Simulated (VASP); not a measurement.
These are PBE GGA, VASP's PBE PAW potentials (set 64) (plane waves; VASP 6.6.1) values and carry that method's errors.

VASP input:

**KPOINTS**
```
Automatic mesh
0
Gamma
5 5 5
0 0 0
```

**INCAR**
```
! general
SYSTEM   =  Mg2Sn
PREC     =  Accurate
ENCUT    =  400
LREAL    =  F
LASPH    =  T

! electronic loop
EDIFF    =  1E-6
NELM     =  100
ALGO     =  Normal
LMAXMIX  =  4

! smearing
ISMEAR   =  0
SIGMA    =  0.05

! functional
GGA      =  PE

! ions
ISIF     =  2

! output
LWAVE    =  F
LCHARG   =  F
```

**POSCAR**
```
Mg2Sn
6.760
  0.0000000000   0.5000000000   0.5000000000
  0.5000000000   0.0000000000   0.5000000000
  0.5000000000   0.5000000000   0.0000000000
Mg Sn
2 1
Cart
  0.2500000000   0.2500000000   0.2500000000
  0.7500000000   0.7500000000   0.7500000000
  0.0000000000   0.0000000000   0.0000000000
```

POTCAR, in this order: Mg Sn_d (PBE.64 set). Program: vasp_std.

Output of the run:

OUTCAR:
```
 ion  position               nearest neighbor table
   1  0.250  0.250  0.250-   3 2.93   3 2.93   3 2.93   3 2.93   2 3.38   2 3.38   2 3.38   2 3.38
                             2 3.38   2 3.38
   2  0.750  0.750  0.750-   3 2.93   3 2.93   3 2.93   3 2.93   1 3.38   1 3.38   1 3.38   1 3.38
                             1 3.38   1 3.38
   3  0.000  0.000  0.000-   1 2.93   2 2.93   2 2.93   2 2.93   2 2.93   1 2.93   1 2.93   1 2.93
  LATTYP: Found a face centered cubic cell.
 ALAT       =     6.7600000000
 Subroutine PRICEL returns:
 Original cell was already a primitive cell.
 Subroutine GETGRP returns: Found 48 space group operations
The static configuration has the point symmetry O_h .
The dynamic configuration has the point symmetry O_h .
 Subroutine INISYM returns: Found 48 space group operations
 Subroutine IBZKPT returns following result:
 Found     10 irreducible k-points:

 Following reciprocal coordinates:
            Coordinates               Weight
  0.000000  0.000000  0.000000      1.000000
  0.200000  0.000000  0.000000      8.000000
  0.400000  0.000000  0.000000      8.000000
  0.200000  0.200000  0.000000      6.000000
  0.400000  0.200000  0.000000     24.000000
 -0.400000  0.200000  0.000000     24.000000
 -0.200000  0.200000  0.000000     12.000000
  0.400000  0.400000  0.000000      6.000000
 -0.400000  0.400000  0.000000     12.000000
 -0.400000  0.400000  0.200000     24.000000
   k-points           NKPTS =     10   k-points in BZ     NKDIM =     10   number of bands    NBANDS=     13
   number of dos      NEDOS =    301   number of ions     NIONS =      3
   total plane-waves  NPLWV =  32768
   dimension x,y,z NGX =    32 NGY =   32 NGZ =   32
   dimension x,y,z NGXF=    64 NGYF=   64 NGZF=   64
   ions per type =               2   1
   PREC   = accura    normal or accurate (medium, high low for compatibility)
   ISTART =      0    job   : 0-new  1-cont  2-samecut
   ICHARG =      2    charge: 1-file 2-atom 10-const
   ISPIN  =      1    spin polarized calculation?
   LNONCOLLINEAR =      F non collinear calculations
   LSORBIT =      F    spin-orbit coupling
   INIWAV =      1    electr: 0-lowe 1-rand  2-diag
   ENCUT  =  400.0 eV  29.40 Ry    5.42 a.u.   7.80  7.80  7.80*2*pi/ulx,y,z
   NELM   =    100;   NELMIN=  2; NELMDL= -5     # of ELM steps
   EDIFF  = 0.1E-05   stopping-criterion for ELM
   LREAL  =      F    real-space projection
   NLSPLINE    = F    spline interpolate recip. space projectors
   LMAXMIX     =    4 max onsite mixed and CHGCAR
   VOSKOWN=      0    Vosko Wilk Nusair interpolation
   EDIFFG = 0.1E-04   stopping-criterion for IOM
   NSW    =      0    number of steps for IOM
   NBLOCK =      1;   KBLOCK =      1    inner block; outer block
   IBRION =     -1    ionic relax: 0-MD 1-quasi-New 2-CG
   NFREE  =      0    steps in history (QN), initial steepest desc. (CG)
   ISIF   =      2    stress and relaxation
   ISYM   =      2    0-nonsym 1-usesym 2-fastsym
   TEIN   =    0.0    initial temperature
   TEBEG  =    0.0;   TEEND  =   0.0 temperature during run
   SMASS  =  -3.00    Nose mass-parameter (am)
   PSTRESS=    0.0 pullay stress
   NELECT =      18.0000    total number of electrons
   EFERMI =   0.00;   METHOD = LEGACY
   ISMEAR =     0;   SIGMA  =   0.05  broadening in eV -4-tet -1-fermi 0-gaus
   IALGO  =     38    algorithm
   LDIAG  =      T    sub-space diagonalisation (order eigenvalues)
   IMIX   =      4    mixing-type and parameters
     AMIX     =   0.40;   BMIX     =  1.00
     AMIX_MAG =   1.60;   BMIX_MAG =  1.00
     AMIN     =   0.10
   GGA     = PE    functional components
   VOSKOWN =     0    Vosko Wilk Nusair interpolation
   LHFCALC =     F    Hartree Fock is set to
   LHFONE  =     F    Hartree Fock one center treatment
   AEXX    =    0.0000 exact exchange contribution
   IVDW    =     0    specifies the selected vdW correction
...
```

### OSZICAR
```
       N       E                     dE             d eps       ncg     rms          rms(c)
DAV:   1     0.895658095126E+02    0.89566E+02   -0.72699E+03   260   0.124E+03
DAV:   2    -0.291234349395E+00   -0.89857E+02   -0.88210E+02   265   0.311E+02
DAV:   3    -0.748723179661E+01   -0.71960E+01   -0.70479E+01   325   0.851E+01
DAV:   4    -0.766121865653E+01   -0.17399E+00   -0.17395E+00   316   0.146E+01
DAV:   5    -0.766794734098E+01   -0.67287E-02   -0.67284E-02   372   0.251E+00    0.329E+00
DAV:   6    -0.741971121044E+01    0.24824E+00   -0.27828E-01   305   0.237E+00    0.187E+00
DAV:   7    -0.735585400158E+01    0.63857E-01   -0.23596E-01   315   0.323E+00    0.488E-01
DAV:   8    -0.735714117201E+01   -0.12872E-02   -0.26176E-02   315   0.195E+00    0.202E-01
DAV:   9    -0.735728361675E+01   -0.14244E-03   -0.73100E-03   310   0.753E-01    0.104E-01
DAV:  10    -0.735690447249E+01    0.37914E-03   -0.74551E-04   290   0.149E-01    0.313E-02
DAV:  11    -0.735689459864E+01    0.98738E-05   -0.10787E-04   326   0.896E-02    0.199E-02
DAV:  12    -0.735689143318E+01    0.31655E-05   -0.51528E-05   275   0.347E-02    0.109E-02
DAV:  13    -0.735689124273E+01    0.19045E-06   -0.26887E-06   315   0.980E-03
   1 F= -.73568912E+01 E0= -.73560743E+01  d E =-.163395E-02
```

**OUTCAR**
```
------------------------ aborting loop because EDIFF is reached ----------------------------------------
  FORCE on cell =-STRESS in cart. coord.  units (eV):
  Direction    XX          YY          ZZ          XY          YZ          ZX
  --------------------------------------------------------------------------------------
  Total        0.4818928      0.4818928      0.4818928      0.0000000      0.0000000     -0.0000000
  in kB        9.9972583      9.9972583      9.9972583      0.0000000      0.0000000     -0.0000000
  external PRESSURE =       9.9972583 kB  Pullay stress =       0.0000000 kB
  volume of cell :       77.23
      direct lattice vectors                 reciprocal lattice vectors
     0.000000000  3.380000000  3.380000000    -0.147928994  0.147928994  0.147928994
     3.380000000  0.000000000  3.380000000     0.147928994 -0.147928994  0.147928994
     3.380000000  3.380000000  0.000000000     0.147928994  0.147928994 -0.147928994
  FREE ENERGIE OF THE ION-ELECTRON SYSTEM (eV)
  ---------------------------------------------------
  free  energy   TOTEN  =        -7.3568912427 eV

  energy  without entropy=       -7.3552572964  energy(sigma->0) =       -7.35607427
```
(Selected blocks of OUTCAR.)

The compound is Mg2Sn in the antifluorite structure. The cell was not relaxed at this level. The k-mesh is coarse (spacing up to 0.32 per Å, 2π included), so the numbers may not be converged in it.
